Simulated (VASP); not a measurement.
Input:

```yaml
crystal:
  lattice:
    - [2.06469, -3.57614, 0.00000]
    - [2.06469, 3.57614, 0.00000]
    - [0.00000, 0.00000, 5.71542]
  atoms:
    - { symbol: Mn, position: [0.00000, 0.00000, 0.50000], spin: 3.8 }
    - { symbol: Mn, position: [0.00000, 0.00000, 0.00000], spin: 3.8 }
    - { symbol: Sb, position: [0.33333, 0.66667, 0.25000], spin: -0.2 }
    - { symbol: Sb, position: [0.66667, 0.33333, 0.75000], spin: -0.2 }
```

Calculation: r2SCAN+rVV10, VASP's PBE PAW potentials (set 64) (plane waves; VASP 6.6.1). Settings: 520 eV cut-off, 10×10×6 Γ-centred mesh, tetrahedra with Blöchl corrections, potentials Mn_pv Sb.

The cores are frozen, which limits the accuracy of field gradients.

Task: Give the principal components of the electric field gradient (V/Å²) and the asymmetry η at each nucleus.

Result: 
```
atom    Vxx    Vyy    Vzz     η
----  -----  -----  -----  ----
Mn1    15.6   15.6  -31.2  0.00
Mn2    15.6   15.6  -31.2  0.00
Sb3   -23.4  -23.4   46.9  0.00
Sb4   -23.4  -23.4   46.9  0.00
```

The compound is MnSb in the NiAs type structure. It was relaxed first.
